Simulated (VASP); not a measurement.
# AgF (P6_3/mmc) in VASP: single point with r2SCAN

Aim: the single point of AgF with r2SCAN.

Program: VASP 6.6.1. These are calculated values, not measurements. Logs are shortened: lines on timing, memory, paths and dates and some standing lists are left out, and cuts for length are marked.

### 1 The cell of the first run

Symmetry: P6_3/mmc, No. 194, hexagonal system. Conventional cell: a = 4.117 Å, b = 4.117 Å, c = 4.859 Å, α = 90.00°, β = 90.00°, γ = 120.00°. Ag (site symmetry -6m2) has 5 F at 2.38 to 2.43 Å within 3.1 Å. Within 3.1 Å of F (site symmetry -6m2) lie 5 Ag at 2.38 to 2.43 Å.

### 2 Single point, r2SCAN

The input, POSCAR:

```
AgF
1.0
    4.1171875172      0.0000000000      0.0000000000
   -2.0585937586      3.5655889821      0.0000000000
    0.0000000000      0.0000000000      4.8593432517
Ag F
2 2
Direct
    0.3333333333      0.6666666667      0.2500000000
    0.6666666667      0.3333333333      0.7500000000
    0.6666666667      0.3333333333      0.2500000000
    0.3333333333      0.6666666667      0.7500000000
```

The input, INCAR.step1:

```
PREC     = Accurate       # precision mode
ENCUT    = 660            # plane-wave cutoff, eV
ISMEAR   = -1             # smearing method
SIGMA    = 0.02           # smearing width, eV
LREAL    = F              # projectors in reciprocal space
LASPH    = T              # aspherical terms in the spheres
NELM     = 120            # most SCF steps
NBANDS   = 26             # bands
GGA      = PE             # functional
ALGO     = Normal         # electronic algorithm
EDIFF    = 1E-5           # SCF threshold, eV
LWAVE    = T              # write WAVECAR
LCHARG   = F              # write CHGCAR
GGA_COMPAT= F
```

The input, INCAR.step2:

```
PREC     = Accurate       # precision mode
ENCUT    = 660            # plane-wave cutoff, eV
EDIFF    = 1E-6           # SCF threshold, eV
ISMEAR   = -1             # smearing method
SIGMA    = 0.02           # smearing width, eV
LREAL    = F              # projectors in reciprocal space
LASPH    = T              # aspherical terms in the spheres
NELM     = 120            # most SCF steps
ALGO     = Normal         # electronic algorithm
ISIF     = 2              # what is computed and relaxed
LWAVE    = F              # write WAVECAR
LCHARG   = T              # write CHGCAR
METAGGA  = R2SCAN         # meta-GGA
LMIXTAU  = T            
LELF     = T              # ELF
LVHAR    = T            
NBANDS   = 26             # bands
ISTART   = 1            
GGA_COMPAT= F
```

The input, KPOINTS:

```
Automatic mesh
0
Gamma
  6 6 4
```

Potentials or basis: VASP PAW PBE potentials, release 64 (Ag, F).

On the command line:

```bash
cat potpaw_PBE.64/Ag/POTCAR potpaw_PBE.64/F/POTCAR > POTCAR
cp INCAR.step1 INCAR
mpirun -np 1 vasp_std > vasp.out
cp INCAR.step2 INCAR
mpirun -np 1 vasp_std > vasp.out
```

OUTCAR:

```text
PREC = Accurate
   ENCUT = 660
   EDIFF = 1E-6
   ISMEAR = -1
   LREAL = F
   LASPH = T
   NELM = 120
   ISIF = 2
   METAGGA = R2SCAN
   ISTART = 1

 ion  position               nearest neighbor table
   1  0.333  0.667  0.250-   3 2.38   3 2.38   3 2.38   4 2.43   4 2.43   2 3.40   2 3.40   2 3.40
                             2 3.40   2 3.40   2 3.40
   2  0.667  0.333  0.750-   4 2.38   4 2.38   4 2.38   3 2.43   3 2.43   1 3.40   1 3.40   1 3.40
                             1 3.40   1 3.40   1 3.40
   3  0.667  0.333  0.250-   1 2.38   1 2.38   1 2.38   2 2.43   2 2.43
   4  0.333  0.667  0.750-   2 2.38   2 2.38   2 2.38   1 2.43   1 2.43

  LATTYP: Found a hexagonal cell.
 ALAT       =     4.1171875172
 C/A-ratio  =     1.1802579386

  Lattice vectors:

 A1 = (   4.1171875172,   0.0000000000,   0.0000000000)
 A2 = (  -2.0585937586,   3.5655889821,   0.0000000000)
 A3 = (   0.0000000000,   0.0000000000,   4.8593432517)

Analysis of symmetry for initial positions (statically):
=====================================================================
 Subroutine PRICEL returns:
 Original cell was already a primitive cell.

 Routine SETGRP: Setting up the symmetry group for a
 hexagonal supercell.

 Subroutine GETGRP returns: Found 24 space group operations
 (whereof 12 operations were pure point group operations)
 out of a pool of 24 trial point group operations.

The static configuration has the point symmetry D_3d.
 The point group associated with its full space group is D_6h.

Analysis of symmetry for dynamics (positions and initial velocities):
=====================================================================
 Subroutine PRICEL returns:
 Original cell was already a primitive cell.

 Routine SETGRP: Setting up the symmetry group for a
 hexagonal supercell.

 Subroutine GETGRP returns: Found 24 space group operations
 (whereof 12 operations were pure point group operations)
 out of a pool of 24 trial point group operations.

The dynamic configuration has the point symmetry D_3d.
 The point group associated with its full space group is D_6h.

 Subroutine INISYM returns: Found 24 space group operations
 (whereof 12 operations are pure point group operations),
 and found     1 'primitive' translations

----------------------------------------------------------------------------------------

                                     Primitive cell

  volume of cell :      71.3361

[... 87 lines left out ...]
   NELM   =    120;   NELMIN=  2; NELMDL=  0     # of ELM steps
   EDIFF  = 0.1E-05   stopping-criterion for ELM
   LREAL  =      F    real-space projection
   EDIFFG = 0.1E-04   stopping-criterion for IOM
   NSW    =      0    number of steps for IOM
   IBRION =     -1    ionic relax: 0-MD 1-quasi-New 2-CG
   NFREE  =      0    steps in history (QN), initial steepest desc. (CG)
   ISIF   =      2    stress and relaxation
   ISYM   =      2    0-nonsym 1-usesym 2-fastsym
   POTIM  = 0.5000    time-step for ionic-motion
   TEBEG  =    0.0;   TEEND  =   0.0 temperature during run
   PSTRESS=    0.0 pullay stress
   NELECT =      36.0000    total number of electrons
   NUPDOWN=      -1.0000    fix difference up-down
   EMIN   =  10.00;   EMAX   =-10.00  energy-range for DOS
   EFERMI =   0.00;   METHOD = LEGACY
   ISMEAR =    -1;   SIGMA  =   0.02  broadening in eV -4-tet -1-fermi 0-gaus
   EFERMI_NEDOS =   21; number of points for ismear=-14 and -15
   IALGO  =     38    algorithm
   IMIX   =      4    mixing-type and parameters
     AMIX     =   0.40;   BMIX     =  1.00
     AMIX_MAG =   1.60;   BMIX_MAG =  1.00
  volume/ion in A,a.u.               =      17.83       120.35
  Fermi-wavevector in a.u.,A,eV,Ry     =   1.303384  2.463039 23.113723  1.698811
  Thomas-Fermi vector in A             =   2.434390
   LORBIT       =      0    0 simple, 1 ext, 2 COOP (PROOUT), +10 PAW based schemes
   METAGGA = R2SCAN    functional components
   LHFCALC =     F    Hartree Fock is set to
   AEXX    =    0.0000 exact exchange contribution
   IVDW    =     0    specifies the selected vdW correction
   LEPSILON=     F    determine dielectric tensor
   LRPA    =     F    only Hartree local field effects (RPA)
 non-spin polarized calculation
  energy-cutoff  :      660.00
  volume of cell :       71.34
 maximum number of plane-waves:      2804
 NGX is ok and might be reduce to    36
   NGX = 17   NGY = 17   NGZ = 21

 number of electron      36.0000004 magnetization

 Free energy of the ion-electron system (eV)
  ---------------------------------------------------
  ext. energy  EPLUGINS =         0.00000000
  ---------------------------------------------------
  free energy    TOTEN  =       -53.13645589 eV

  energy without entropy =      -53.13630827  energy(sigma->0) =      -53.13638208

 E-fermi :   1.7015     XC(G=0):  -9.9723

 val. band max:        1.6038828833   @ k =   0.3333   0.3333   0.5000
 cond. band min:       1.7607244186   @ k =   0.0000   0.0000   0.0000
 fundamental gap:      0.1568415353
 Fermi energy:         1.7014595897

 k-point     1 :       0.0000    0.0000    0.0000
  band No.  band energies     occupation
      1     -21.9051      2.00000
      2     -21.7733      2.00000
      3      -3.1016      2.00000
      4      -3.1016      2.00000
      5      -2.9990      2.00000
      6      -2.9054      2.00000
[... 598 lines left out ...]
     25      17.1151      0.00000
     26      17.1151      0.00000

------------------------ aborting loop because EDIFF is reached ----------------------------------------

  FORCE on cell =-STRESS in cart. coord.  units (eV):
  Direction    XX          YY          ZZ          XY          YZ          ZX
  --------------------------------------------------------------------------------------
  -------------------------------------------------------------------------------------
  Total       -0.0285248     -0.0285248     -0.0347905      0.0000000      0.0000000      0.0000000
  in kB       -0.6406541     -0.6406541     -0.7813785      0.0000000      0.0000000      0.0000000
  external PRESSURE =      -0.6875622 kB  Pullay stress =       0.0000000 kB

 VOLUME and BASIS-vectors are now :
 -----------------------------------------------------------------------------
  energy-cutoff  :      660.00
  volume of cell :       71.34
      direct lattice vectors                 reciprocal lattice vectors
     4.117187517  0.000000000  0.000000000     0.242884249  0.140229287  0.000000000
    -2.058593759  3.565588982  0.000000000     0.000000000  0.280458574  0.000000000
     0.000000000  0.000000000  4.859343252     0.000000000  0.000000000  0.205789126

 POSITION                                       TOTAL-FORCE (eV/Angst)
 -----------------------------------------------------------------------------------
     -0.00000      2.37706      1.21484        -0.000000      0.000000      0.000000
      2.05859      1.18853      3.64451         0.000000      0.000000      0.000000
      2.05859      1.18853      1.21484        -0.000000     -0.000000      0.000000
     -0.00000      2.37706      3.64451         0.000000      0.000000      0.000000
 -----------------------------------------------------------------------------------
    total drift:                                0.000000     -0.000000      0.000000

  FREE ENERGIE OF THE ION-ELECTRON SYSTEM (eV)
  ---------------------------------------------------
  free  energy   TOTEN  =       -53.1364558950 eV

  energy  without entropy=      -53.1363082656  energy(sigma->0) =      -53.13638208
```

OSZICAR.step1:

```text
N       E                     dE             d eps       ncg     rms          rms(c)
DAV:   1     0.295985445163E+03    0.29599E+03   -0.22053E+04  1092   0.161E+03
DAV:   2     0.161258627221E+01   -0.29437E+03   -0.27961E+03  1170   0.356E+02
DAV:   3    -0.142990833427E+02   -0.15912E+02   -0.15808E+02  1218   0.837E+01
DAV:   4    -0.144142480524E+02   -0.11516E+00   -0.11511E+00  1148   0.732E+00
DAV:   5    -0.144149400510E+02   -0.69200E-03   -0.69199E-03  1136   0.567E-01    0.894E+00
DAV:   6    -0.127475873581E+02    0.16674E+01   -0.54192E+00  1226   0.213E+01    0.560E+00
DAV:   7    -0.126974859909E+02    0.50101E-01   -0.51105E-01  1096   0.727E+00    0.356E+00
DAV:   8    -0.126796095587E+02    0.17876E-01   -0.16795E-01  1118   0.334E+00    0.875E-01
DAV:   9    -0.126736775001E+02    0.59321E-02   -0.18617E-02  1142   0.131E+00    0.113E-01
DAV:  10    -0.126748309080E+02   -0.11534E-02   -0.22191E-03  1112   0.401E-01    0.634E-02
DAV:  11    -0.126749026900E+02   -0.71782E-04   -0.87066E-05  1166   0.772E-02    0.431E-02
DAV:  12    -0.126749154630E+02   -0.12773E-04   -0.19405E-05   980   0.328E-02    0.184E-02
DAV:  13    -0.126749210801E+02   -0.56172E-05   -0.19039E-05  1008   0.332E-02
   1 F= -.12674921E+02 E0= -.12674393E+02  d E =-.105581E-02
```

Run time: 4 min. Hardware: 1 thread of Intel Xeon (Emerald Rapids), shared host; peak memory 0.26 GiB.

What came out:

* Free energy: -53.1365 eV
* Pressure: -0.1 GPa
* Band gap on the k mesh: 0.16 eV (least direct gap 0.60 eV)

Levels at points of the mesh, in eV from the valence-band top:
| k point | band 16 | band 17 | band 18 | band 19 | band 20 | band 21 |
| --- | --- | --- | --- | --- | --- | --- |
| (0.00, 0.00, 0.00) | -0.45 | -0.44 | -0.44 | 0.16 | 6.22 | 7.80 |
| (0.50, 0.00, 0.00) | -1.08 | -1.06 | -0.90 | 3.88 | 4.64 | 7.94 |
| (0.00, 0.00, 0.50) | -0.43 | -0.43 | -0.43 | 2.90 | 2.90 | 11.33 |
| (0.50, 0.00, 0.50) | -0.98 | -0.06 | -0.06 | 5.58 | 5.58 | 6.18 |

Caveat: semilocal functionals underestimate gaps, and a narrow one can read as zero; the PAW data sets were made with another functional, which shifts forces and pressure a little.
